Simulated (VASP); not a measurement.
Data:

```xyz
3
Lattice="0.0000 3.4128 3.4128 3.4128 0.0000 3.4128 3.4128 3.4128 0.0000" Properties=species:S:1:pos:R:3 pbc="T T T"
Mg     1.7064     1.7064     1.7064
Mg     5.1192     5.1192     5.1192
Sn     6.8256     3.4128     3.4128
```

The numbers are results of vdW-DF-cx, VASP's PBE PAW potentials (set 64) (plane waves; VASP), not measurements. Settings: 520 eV cut-off, 8×8×8 Γ-centred mesh, first-order Methfessel-Paxton smearing of 0.10 eV, potentials Mg Sn_d.

**Question.** Give the stress tensor in GPa (positive for a compressed cell).

**Answer.** 
```
-1.19   0.00   0.00
 0.00  -1.19   0.00
 0.00   0.00  -1.19
```
The pressure is its mean diagonal, -1.19 GPa.

The compound is Mg2Sn in the antifluorite structure. This cell is one point of a volume scan, at 1.03 of the reference volume.
